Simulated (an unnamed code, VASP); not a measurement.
# Cross-check of W5N (N/W(100)) between VASP and the unnamed code, part 2 of 3

One calculation is typed for both programs; each brings its own data sets. How far apart do they land? Of the first pair: The structure shown is the start of the unnamed-code relaxation below; VASP solves that cell, so the two are compared at the walk's first step.

VASP 6.6.1 and the unnamed code.

So far: The structure; the unnamed code: relaxation, PBE.

## (3) VASP: single point, PBE, start cell, pair 1

Level of this step: PBE, no spin polarisation; plane waves and PAW (W, N) (VASP).

The same cell, functional, mesh and smearing now go to VASP, with its own data sets.

Lines of VASP's logs that name or quote its potential files are left out.

File INCAR:

```
SYSTEM = W5N
PREC = Accurate
ENCUT = 520
EDIFF = 1E-06
NELM = 120
ISMEAR = -1
SIGMA = 0.1
LREAL = .FALSE.
ALGO = Normal
GGA = PE
NBANDS = 23
LASPH = .TRUE.
LORBIT = 11
LWAVE = .FALSE.
LCHARG = .FALSE.
ISIF = 2
LDIPOL = .TRUE.
IDIPOL = 3
DIPOL = 0.5 0.5 0.512
LVHAR = .TRUE.
GGA_COMPAT = .FALSE.
NELMDL = -8
KPAR = 4
```

File POSCAR:

```
W5N
1.0
    3.1600000000      0.0000000000      0.0000000000
    0.0000000000      3.1600000000      0.0000000000
    0.0000000000      0.0000000000     25.1098318303
W N
5 1
Direct
    0.0000000000      0.0000000000      0.3584253396
    0.5000000000      0.5000000000      0.4213488992
    0.0000000000      0.0000000000      0.4842393642
    0.5000000000      0.5000000000      0.5497362982
    0.0000000000      0.0000000000      0.6067028287
    0.5000000000      0.5000000000      0.6415746672
```

File KPOINTS:

```
Automatic mesh
0
Gamma
12 12 1
0 0 0
```

The projector-augmented-wave data sets are W and N (PBE family, release 64).

On the command line:

```bash
$ mpirun -np 4 vasp_std
```

Numbers of over 12 decimals in the logs are rounded to 6 here.

Output:

```text
[banner, memory and clock lines left out]
running    4 mpi-ranks, on    1 nodes
 distrk:  each k-point on    1 cores,    4 groups
 distr:  one band on    1 cores,    1 groups

 POSCAR found type information on POSCAR W N
 POSCAR found :  2 types and       6 ions
 LDA part: xc-table for (Slater+PW92), standard interpolation
 POSCAR, INCAR and KPOINTS ok, starting setup
 FFT: planning ... GRIDC
 FFT: planning ... GRID_SOFT
 FFT: planning ... GRID
 WAVECAR not read
 entering main loop
       N       E                     dE             d eps       ncg     rms          rms(c)
DAV:   1     0.204990040511E+03    0.20499E+03   -0.13103E+04  1288   0.119E+03
DAV:   2    -0.471054070040E+02   -0.25210E+03   -0.24130E+03  1917   0.264E+02
DAV:   3    -0.738194021221E+02   -0.26714E+02   -0.25960E+02  1640   0.864E+01
DAV:   4    -0.755622228332E+02   -0.17428E+01   -0.17001E+01  2112   0.202E+01
DAV:   5    -0.756204137663E+02   -0.58191E-01   -0.56954E-01  1910   0.320E+00
DAV:   6    -0.756240953362E+02   -0.36816E-02   -0.36534E-02  2184   0.553E-01
DAV:   7    -0.756243570473E+02   -0.26171E-03   -0.26119E-03  2042   0.107E-01
DAV:   8    -0.756243855122E+02   -0.28465E-04   -0.28419E-04  1904   0.209E-02    0.440E+01
DAV:   9    -0.800375629825E+02   -0.44132E+01   -0.99035E+01  2203   0.424E+01    0.258E+01
DAV:  10    -0.207596269360E+03   -0.12756E+03   -0.17448E+03  2477   0.154E+02    0.399E+01
DAV:  11    -0.841553410286E+02    0.12344E+03   -0.58426E+02  2293   0.943E+01    0.208E+01
DAV:  12    -0.709731207158E+02    0.13182E+02   -0.15757E+02  2077   0.595E+01    0.109E+01
DAV:  13    -0.697630298142E+02    0.12101E+01   -0.38010E+01  2080   0.219E+01    0.653E+00
DAV:  14    -0.695810114504E+02    0.18202E+00   -0.59049E+00  2109   0.118E+01    0.510E+00
[...]
DAV:  30    -0.690644705499E+02   -0.19477E-04   -0.29029E-05  2098   0.269E-02    0.150E-02
DAV:  31    -0.690644905038E+02   -0.19954E-04   -0.52661E-06  1472   0.111E-02    0.556E-03
DAV:  32    -0.690645007811E+02   -0.10277E-04   -0.18693E-06  1238   0.619E-03    0.454E-03
DAV:  33    -0.690645146632E+02   -0.13882E-04   -0.45672E-06  1441   0.810E-03    0.239E-03
DAV:  34    -0.690645183828E+02   -0.37196E-05   -0.59038E-07  1120   0.466E-03    0.461E-03
DAV:  35    -0.690645205365E+02   -0.21537E-05   -0.16576E-07   987   0.220E-03    0.187E-03
DAV:  36    -0.690645270912E+02   -0.65547E-05   -0.13666E-06  1161   0.384E-03    0.338E-03
DAV:  37    -0.690645278494E+02   -0.75816E-06   -0.23514E-07   931   0.273E-03
   1 F= -.69064528E+02 E0= -.68993234E+02  d E =-.142589E+00
```

OUTCAR, selected parts (step 3):

```text
ion  position               nearest neighbor table
   1  0.000  0.000  0.358-   2 2.74   2 2.74   2 2.74   2 2.74   3 3.16
   2  0.500  0.500  0.421-   3 2.74   3 2.74   3 2.74   3 2.74   1 2.74   1 2.74   1 2.74   1 2.74
                             4 3.22
   3  0.000  0.000  0.484-   2 2.74   2 2.74   2 2.74   2 2.74   4 2.77   4 2.77   4 2.77   4 2.77
                             5 3.08   1 3.16
   4  0.500  0.500  0.550-   6 2.31   5 2.65   5 2.65   5 2.65   5 2.65   3 2.77   3 2.77   3 2.77
                             3 2.77   2 3.22
   5  0.000  0.000  0.607-   6 2.40   6 2.40   6 2.40   6 2.40   4 2.65   4 2.65   4 2.65   4 2.65
                             3 3.08
   6  0.500  0.500  0.642-   4 2.31   5 2.40   5 2.40   5 2.40   5 2.40

  LATTYP: Found a simple tetragonal cell.
 ALAT       =     3.1600000000
 C/A-ratio  =     7.9461493134

 Subroutine GETGRP returns: Found  8 space group operations
 (whereof  8 operations were pure point group operations)

The static configuration has the point symmetry C_4v.

 Found     28 irreducible k-points:

   k-points           NKPTS =     28   k-points in BZ     NKDIM =     28   number of bands    NBANDS=     23

   dimension x,y,z NGX =    24 NGY =   24 NGZ =  192
   dimension x,y,z NGXF=    48 NGYF=   48 NGZF=  384

   ENCUT  =  520.0 eV  38.22 Ry    6.18 a.u.   5.88  5.88 46.69*2*pi/ulx,y,z

   NELECT =      35.0000    total number of electrons

 k-points in reciprocal lattice and weights: Automatic mesh
   0.00000000  0.00000000  0.00000000       0.007
   0.08333333  0.00000000  0.00000000       0.028
   0.16666667  0.00000000  0.00000000       0.028
   0.25000000  0.00000000  0.00000000       0.028
   0.33333333  0.00000000  0.00000000       0.028
   0.41666667  0.00000000  0.00000000       0.028
   0.50000000  0.00000000  0.00000000       0.014
   0.08333333  0.08333333  0.00000000       0.028
   0.16666667  0.08333333  0.00000000       0.056
[...]
0.50000000  0.41666667  0.00000000       0.028
   0.50000000  0.50000000  0.00000000       0.007

 dipolmoment           0.000000      0.000000      0.058092 electrons x Angstroem

 average (electrostatic) potential at core
       1 -46.0664       2 -46.0048       3 -46.2376       4 -46.1336       5 -47.2467
       6 -69.8502

 E-fermi :  -0.3810

 k-point     1 :       0.0000    0.0000    0.0000
  band No.  band energies     occupation
    ...
     17      -0.8563      1.98289
     18      -0.7003      1.92116
     19      -0.6436      1.86497
     20      -0.3631      0.91046
     21      -0.3631      0.91046
     22       0.6056      0.00010
     23       0.9661      0.00000

 k-point     2 :       0.0833    0.0000    0.0000
  band No.  band energies     occupation
    ...
     15      -1.3307      1.99985
     16      -1.3128      1.99982
     17      -0.9720      1.99459
     18      -0.8897      1.98772
     19      -0.5738      1.74601
     20      -0.0852      0.09870
     21      -0.0727      0.08762
     22       0.5987      0.00011
     23       0.8430      0.00001

 k-point     3 :       0.1667    0.0000    0.0000
  band No.  band energies     occupation
    ...
     14      -1.9530      2.00000
     15      -1.4007      1.99993
     16      -1.3657      1.99989
     17      -1.0908      1.99835
     18      -0.8621      1.98385
     19      -0.1337      0.15549
     20       0.1597      0.00893
     21       0.2491      0.00366
     22       0.4392      0.00055
     23       0.6221      0.00009

  Total       -9.2662866     -9.2662866     -2.7491271      0.0000000     -0.0000000      0.0000000
  in kB      -59.2104474    -59.2104474    -17.5665887      0.0000000     -0.0000000      0.0000000
  external PRESSURE =     -45.3291612 kB  Pullay stress =       0.0000000 kB

  energy-cutoff  :      520.00
  volume of cell :      250.74
      direct lattice vectors                 reciprocal lattice vectors
     3.160000000  0.000000000  0.000000000     0.316455696  0.000000000  0.000000000
     0.000000000  3.160000000  0.000000000     0.000000000  0.316455696  0.000000000
     0.000000000  0.000000000 25.109831830     0.000000000  0.000000000  0.039825038

 POSITION                                       TOTAL-FORCE (eV/Angst)
 -----------------------------------------------------------------------------------
      0.00000      0.00000      9.00000        -0.000000      0.000000      1.538578
      1.58000      1.58000     10.58000         0.000000      0.000000     -1.367713
      0.00000      0.00000     12.15917        -0.000000     -0.000000      0.246881
      1.58000      1.58000     13.80379        -0.000000     -0.000000     -2.379080
      0.00000      0.00000     15.23421        -0.000000     -0.000000      4.375688
      1.58000      1.58000     16.10983         0.000000     -0.000000     -2.414355
 -----------------------------------------------------------------------------------
    total drift:                                0.000000     -0.000000      0.000520

  FREE ENERGIE OF THE ION-ELECTRON SYSTEM (eV)
  ---------------------------------------------------
  free  energy   TOTEN  =       -69.0645278494 eV

  energy  without entropy=      -68.9219393080  energy(sigma->0) =      -68.99323358

 vacuum level on the upper side and lower side of the slab         4.895         3.844

 total charge
# of ion       s       p       d       tot
------------------------------------------
    1        0.632   0.387   3.990   5.009
    2        0.685   0.691   4.149   5.524
    3        0.663   0.700   4.141   5.505
    4        0.678   0.738   4.308   5.724
    5        0.593   0.588   4.009   5.189
    6        1.292   2.210   0.000   3.501
--------------------------------------------------
tot          4.543   5.314  20.597  30.453

[... 3 further parts left out ...]
```

This run has no spin polarisation, so a moment on W, if there is one, isn't seen. Its electron count is odd, so without a moment it is a metal by construction. The data set W keeps the semicore shell frozen, which is cheaper and a little less accurate.

## (4) Differences

Known differences besides the potentials themselves: the data sets hold 75 valence electrons in the unnamed code (on its default PAW (the set named soft_2) files) and 35 in VASP; the cutoff is 420 eV in the unnamed code and 520 eV in VASP. Total energies have different zeros and are not compared.

Forces (eV/Å; atoms numbered as in POSCAR):

```
atom       unnamed x, y, z          VASP x, y, z
  W1   0.000, 0.000, 1.308   0.000, 0.000, 1.539
  W2  0.000, 0.000, -1.358  0.000, 0.000, -1.368
  W3   0.000, 0.000, 0.289   0.000, 0.000, 0.247
  W4  0.000, 0.000, -2.511  0.000, 0.000, -2.379
  W5   0.000, 0.000, 4.659   0.000, 0.000, 4.376
  N6  0.000, 0.000, -2.388  0.000, 0.000, -2.414
```

The forces differ by 92 meV/Å r.m.s., which is 6.6 % of the r.m.s. force of 1.393 eV/Å (both taken over all components). Where the cell holds vacuum, a pressure given here is an average over it and none of the material.

## (5) Other set-ups

Further runs change the set-up of one program: the unnamed code's method, potentials or start, or VASP's data sets, cutoff or form of LDA. The table gives that difference for each run.

```
                               run  r.m.s. force difference (meV/Å)
                          as above                               92
VASP with the data sets W_sv and N                               19
```

## (6) the unnamed code: relaxation, PBE

This run makes the geometry at which the two programs are then compared.

The structure compared here is the end of the unnamed-code relaxation.

This is the run of step 2 again, met here at its other cell.

## (7) VASP: single point, PBE, relaxed atoms in a fixed cell, pair 2

The same cell, functional, mesh and smearing now go to VASP, with its own data sets.

INCAR is that of step 3.

File POSCAR:

```
W5N
1.0
    3.1600000000      0.0000000000      0.0000000000
    0.0000000000      3.1600000000      0.0000000000
    0.0000000000      0.0000000000     25.1098318303
W N
5 1
Direct
    0.0000000000      0.0000000000      0.3584253396
    0.5000000000      0.5000000000      0.4213488991
    0.0000000000      0.0000000000      0.4853728440
    0.5000000000      0.5000000000      0.5480388355
    0.0000000000      0.0000000000      0.6183797325
    0.5000000000      0.5000000000      0.6317632630
```

KPOINTS is that of step 3.

On the command line:

```bash
$ mpirun -np 4 vasp_std
```

Output:

```text
[... set-up lines as in an earlier step ...]
 entering main loop
       N       E                     dE             d eps       ncg     rms          rms(c)
DAV:   1     0.204683568401E+03    0.20468E+03   -0.13106E+04  1288   0.119E+03
DAV:   2    -0.472976160233E+02   -0.25198E+03   -0.23949E+03  1892   0.264E+02
DAV:   3    -0.757476816035E+02   -0.28450E+02   -0.27710E+02  1678   0.895E+01
DAV:   4    -0.775195499423E+02   -0.17719E+01   -0.17308E+01  2066   0.205E+01
[...]
DAV:  34    -0.699265219840E+02   -0.51757E-05   -0.17995E-05  2041   0.212E-02    0.923E-03
DAV:  35    -0.699265232140E+02   -0.12300E-05   -0.17640E-06  1173   0.766E-03    0.909E-03
DAV:  36    -0.699265233249E+02   -0.11088E-06   -0.30526E-07   952   0.369E-03
   1 F= -.69926523E+02 E0= -.69837840E+02  d E =-.177366E+00
```

OUTCAR, selected parts (step 7):

```text
  Total      -12.1761439    -12.1761439     -3.6301571      0.0000000      0.0000000      0.0000000
  in kB      -77.8040823    -77.8040823    -23.1962633      0.0000000      0.0000000      0.0000000
  external PRESSURE =     -59.6014760 kB  Pullay stress =       0.0000000 kB

 POSITION                                       TOTAL-FORCE (eV/Angst)
 -----------------------------------------------------------------------------------
      0.00000      0.00000      9.00000        -0.000000      0.000000      1.699335
      1.58000      1.58000     10.58000         0.000000      0.000000     -1.498024
      0.00000      0.00000     12.18763         0.000000      0.000000      0.020969
      1.58000      1.58000     13.76116         0.000000      0.000000     -0.108647
      0.00000      0.00000     15.52741        -0.000000      0.000000     -0.105860
      1.58000      1.58000     15.86347         0.000000     -0.000000     -0.007773
 -----------------------------------------------------------------------------------
    total drift:                                0.000000     -0.000000     -0.001014

  FREE ENERGIE OF THE ION-ELECTRON SYSTEM (eV)
  ---------------------------------------------------
  free  energy   TOTEN  =       -69.9265233249 eV

  energy  without entropy=      -69.7491574648  energy(sigma->0) =      -69.83784039

[... 2 parts as in an earlier step ...]

[... 1 further part left out ...]
[key lines of the parts left out:]
E-fermi :   0.2370
```

## (8) Differences

What differs besides the data sets and the points named for the pairs above, as far as they apply: the data sets hold 75 valence electrons in the unnamed code (on its default PAW (the set named soft_2) files) and 35 in VASP. Total energies have different zeros and are not compared.

Both answers:

```
                                   quantity  unnamed  VASP  difference
 work function, lower of the two faces (eV)    3.55  3.59       -0.04
work function, higher of the two faces (eV)    4.18  4.20       -0.02
```

Forces (eV/Å; atoms numbered as in POSCAR):

```
atom       unnamed x, y, z          VASP x, y, z
  W1   0.000, 0.000, 1.469   0.000, 0.000, 1.699
  W2  0.000, 0.000, -1.469  0.000, 0.000, -1.498
  W3   0.000, 0.000, 0.000   0.000, 0.000, 0.021
  W4  0.000, 0.000, -0.003  0.000, 0.000, -0.109
  W5   0.000, 0.000, 0.001  0.000, 0.000, -0.106
  N6   0.000, 0.000, 0.001  0.000, 0.000, -0.008
```

The forces differ by 65 meV/Å r.m.s., which is 12.2 % of the r.m.s. force of 0.535 eV/Å (both taken over all components). Where the cell holds vacuum, a pressure given here is an average over it and none of the material.

## (9) the unnamed code: relaxation, PBE

This run makes the geometry at which the two programs are then compared. This pair takes another composition, W20N, with 21 atoms.

The structure compared here is the end of the unnamed-code relaxation.

File input.yaml:

```yaml
crystal:
  lattice:
    - [6.32, 0.0, 0.0]
    - [0.0, 6.32, 0.0]
    - [0.0, 0.0, 25.1098318303]
  atoms:
    - { symbol: W, position: [0.0, 0.0, 0.3584253396] }
    - { symbol: W, position: [0.25, 0.25, 0.4213488991] }
    - { symbol: W, position: [0.0, 0.0, 0.4842393473] }
    - { symbol: W, position: [0.25, 0.25, 0.5497362958] }
    - { symbol: W, position: [0.0, 0.0, 0.606702842] }
    - { symbol: W, position: [0.0, 0.5, 0.3584253396] }
    - { symbol: W, position: [0.25, 0.75, 0.4213488991] }
    - { symbol: W, position: [0.0, 0.5, 0.4842393473] }
    - { symbol: W, position: [0.25, 0.75, 0.5497362958] }
    - { symbol: W, position: [0.0, 0.5, 0.606702842] }
    - { symbol: W, position: [0.5, 0.0, 0.3584253396] }
    - { symbol: W, position: [0.75, 0.25, 0.4213488991] }
    - { symbol: W, position: [0.5, 0.0, 0.4842393473] }
    - { symbol: W, position: [0.75, 0.25, 0.5497362958] }
    - { symbol: W, position: [0.5, 0.0, 0.606702842] }
    - { symbol: W, position: [0.5, 0.5, 0.3584253396] }
    - { symbol: W, position: [0.75, 0.75, 0.4213488991] }
    - { symbol: W, position: [0.5, 0.5, 0.4842393473] }
    - { symbol: W, position: [0.75, 0.75, 0.5497362958] }
    - { symbol: W, position: [0.5, 0.5, 0.606702842] }
    - { symbol: "N", position: [0.25, 0.25, 0.6415746604] }
kpoints:
  mp_grid: { grid: [6, 6, 1] }
hamiltonian:
  xc: pbe
scf:
  occupations: { method: fermi_dirac, width: 0.1 }
  convergence: { dr2_threshold: 1.0e-08 }
efield:
  axis: 3
  dipole_correction: true
  ramp_position: 0.97
  ramp_width: 0.06
relax:
  f_tol: 0.02
  max_steps: 60
  constraints: [{ sites: [0, 1, 5, 6, 10, 11, 15, 16] }]
output:
  dos: { projected: true, e_range: [-8, 4] }
  write_potential: true
  write_density: true
  volumetric_format: npy
  elf: true
```

On the command line:

```bash
$ dft run input.yaml --threads 4 --pin off --max-ram 6144MiB --backend cpu --events-out ev --progress --plain --runs-dir out
```

Output:

```text
[...]
Crystal: 21 atoms, lattice volume = 1002.947 Å³
Basis set: ecut = 420 eV, 19671 PW (Γ), exchange–correlation on 90×90×360 points (8 copies of the dense FFT grid, shifted against one another)
Bands: 171, of which v1, the nominal top of the filled ones, is band 143 counted from 1 (142 counted from 0)
Symmetry: 8 space group operations
[...]
k-points: 10 of 36
[...]
- { symbol: W, position: [-0.00297088, -0.00297088, 0.484492] }
    - { symbol: W, position: [0.250000, 0.250000, 0.543803] }
    - { symbol: W, position: [0.012100, 0.012100, 0.608605] }
    - { symbol: W, position: [0.0, 0.500000, 0.3584253396] }
    - { symbol: W, position: [0.250000, 0.75, 0.4213488991] }
    - { symbol: W, position: [-0.00297088, 0.502971, 0.484492] }
[...]
- { symbol: W, position: [0.75, 0.75, 0.4213488991] }
    - { symbol: W, position: [0.502971, 0.502971, 0.484492] }
    - { symbol: W, position: [0.75, 0.75, 0.551092] }
    - { symbol: W, position: [0.487900, 0.487900, 0.608605] }
    - { symbol: N, position: [0.250000, 0.250000, 0.630458] }
```

Run time: 4.1 min. Hardware: 4 threads of Intel Xeon Platinum 8259CL at 2.50GHz (Skylake/Cascade Lake), shared host; peak memory 4.2 GiB.

(Continued in part 3 of 3.)

[Lines on the potential files, build, host, timing and source positions are cut from VASP's logs without a mark.]

[Logs are printed without paths, hosts, clocks, repeated set-up lines and the standing remarks that a program may print on its own settings, such as how far it seeks lower states.]

[Hosts, paths, dates, database ids (printed as entryN), source tags and the programs' standing remarks are cut or masked in the printed files.]

[VASP runs that did not converge can be left out without a line of their own.]
